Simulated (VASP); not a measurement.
Calculation: PBE GGA with D4 dispersion, VASP's PBE PAW potentials (set 64) (plane waves; VASP).

VASP ran on this input.

File POSCAR:
```
Ru
1
    1.3525734497    -2.3427260907    -0.0000000000
    1.3525734497     2.3427260907    -0.0000000000
   -0.0000000000     0.0000000000     4.2658500103
Ru
2
Direct
  0.3333330000   0.6666670000   0.2500000000
  0.6666670000   0.3333330000   0.7500000000
```

File KPOINTS:
```
k-points along high-symmetry lines
10
Line-mode
Reciprocal
  0.000000   0.000000   0.000000 ! GAMMA
 -0.000000   0.500000   0.000000 ! M

 -0.000000   0.500000   0.000000 ! M
 -0.333333   0.666667   0.000000 ! K

 -0.333333   0.666667   0.000000 ! K
  0.000000   0.000000   0.000000 ! GAMMA

  0.000000   0.000000   0.000000 ! GAMMA
  0.000000   0.000000   0.500000 ! A

  0.000000   0.000000   0.500000 ! A
 -0.000000   0.500000   0.500000 ! L

 -0.000000   0.500000   0.500000 ! L
 -0.333333   0.666667   0.500000 ! H

 -0.333333   0.666667   0.500000 ! H
  0.000000   0.000000   0.500000 ! A

 -0.000000   0.500000   0.500000 ! L
 -0.000000   0.500000   0.000000 ! M

 -0.333333   0.666667   0.500000 ! H
 -0.333333   0.666667   0.000000 ! K
```

**INCAR**
```
SYSTEM = Ru
PREC = Accurate
ENCUT = 520
EDIFF = 1E-7
NELM = 100
ALGO = Normal
LREAL = .FALSE.
LASPH = .TRUE.
ISMEAR = 0
SIGMA = 0.05
GGA = PE
IVDW = 13
LMAXMIX = 4
LWAVE = .FALSE.
LCHARG = .FALSE.
LORBIT = 11
ICHARG = 11
```

POTCAR, in this order: Ru_pv (PBE.64 set). Program: vasp_std. Read from the step before: CHGCAR.

What VASP printed:

File OUTCAR:
```
 ion  position               nearest neighbor table
   1  0.333  0.667  0.250-   2 2.64   2 2.64   2 2.64   2 2.64   2 2.64   2 2.64
   2  0.667  0.333  0.750-   1 2.64   1 2.64   1 2.64   1 2.64   1 2.64   1 2.64
  LATTYP: Found a hexagonal cell.
 ALAT       =     2.7051470335
 C/A-ratio  =     1.5769383170
 Subroutine PRICEL returns:
 Original cell was already a primitive cell.
 Subroutine GETGRP returns: Found 24 space group operations
The static configuration has the point symmetry D_3d.
 The point group associated with its full space group is D_6h.
The dynamic configuration has the point symmetry D_3d.
 Subroutine INISYM returns: Found 24 space group operations
   k-points           NKPTS =     90   k-points in BZ     NKDIM =     90   number of bands    NBANDS=     18
   number of dos      NEDOS =    301   number of ions     NIONS =      2
   total plane-waves  NPLWV =  12800
   dimension x,y,z NGX =    20 NGY =   20 NGZ =   32
   dimension x,y,z NGXF=    40 NGYF=   40 NGZF=   64
   ions per type =               2
   PREC   = accura    normal or accurate (medium, high low for compatibility)
   ISTART =      0    job   : 0-new  1-cont  2-samecut
   ICHARG =     11    charge: 1-file 2-atom 10-const
   ISPIN  =      1    spin polarized calculation?
   LNONCOLLINEAR =      F non collinear calculations
   LSORBIT =      F    spin-orbit coupling
...
```

OSZICAR:
```
       N       E                     dE             d eps       ncg     rms          rms(c)
DAV:   1     0.286134576271E+03    0.28613E+03   -0.18452E+04  3240   0.174E+03
DAV:   2    -0.122460818296E+02   -0.29838E+03   -0.29255E+03  3424   0.494E+02
DAV:   3    -0.186004449536E+02   -0.63544E+01   -0.62098E+01  3360   0.772E+01
DAV:   4    -0.186639613887E+02   -0.63516E-01   -0.63461E-01  4320   0.711E+00
DAV:   5    -0.186649738644E+02   -0.10125E-02   -0.10124E-02  3628   0.720E-01
DAV:   6    -0.186650204982E+02   -0.46634E-04   -0.46634E-04  4752   0.933E-02
DAV:   7    -0.186650207459E+02   -0.24768E-06   -0.24750E-06  3142   0.673E-03
DAV:   8    -0.186650207483E+02   -0.23520E-08   -0.19678E-08  2228   0.603E-04
   1 F= -.19719838E+02 E0= -.19718412E+02  d E =-.285240E-02
```

File OUTCAR:
```
 val. band max:       13.3178545564   @ k =  -0.0370   0.5185   0.5000

 cond. band min:      13.3669690574   @ k =   0.0000   0.5000   0.5000



 k-point     1 :       0.0000    0.0000    0.0000
  band No.  band energies     occupation
      1     -30.7558      2.00000
      2     -29.8133      2.00000
      3     -29.8133      2.00000
      4     -29.6377      2.00000
      5     -29.6377      2.00000
      6     -29.5877      2.00000
      7       4.9047      2.00000
      8       6.6800      2.00000
      9      10.2985      2.00000
     10      10.2985      2.00000
     11      10.5147      2.00000
     12      10.9921      2.00000
     13      10.9922      2.00000
     14      11.4919      2.00000
     15      11.4919      2.00000
     16      14.1052      0.00000
     17      14.1053      0.00000
     18      14.2615      0.00000

 k-point     2 :       0.0000    0.0556    0.0000
  band No.  band energies     occupation
      1     -30.7451      2.00000
      2     -29.8359      2.00000
      3     -29.8210      2.00000
      4     -29.6614      2.00000
      5     -29.6408      2.00000
      6     -29.5928      2.00000
      7       5.0201      2.00000
      8       6.7682      2.00000
      9      10.0613      2.00000
     10      10.3916      2.00000
     11      10.7234      2.00000
     12      10.9416      2.00000
     13      11.0778      2.00000
     14      11.3811      2.00000
     15      11.4200      2.00000
     16      13.0641      2.00000
     17      14.1509      0.00000
     18      15.4569      0.00000

 k-point     3 :       0.0000    0.1111    0.0000
  band No.  band energies     occupation
      1     -30.7136      2.00000
      2     -29.9009      2.00000
      3     -29.8429      2.00000
      4     -29.7289      2.00000
      5     -29.6498      2.00000
      6     -29.6079      2.00000
      7       5.3535      2.00000
      8       7.0098      2.00000
      9       9.7118      2.00000
     10      10.6667      2.00000
...
```

The density is held fixed in this step, so its total energy and stress have no physical meaning. Ru is a metal: the "val. band max" and "cond. band min" are only the highest filled and lowest empty levels among the k-points on these lines, not the edges of a gap. The occupations also come from these k-points alone, not from a mesh over the whole zone, so they don't give the crystal's true Fermi level.

The crystal is elemental Ru in the hcp structure. It was relaxed first.
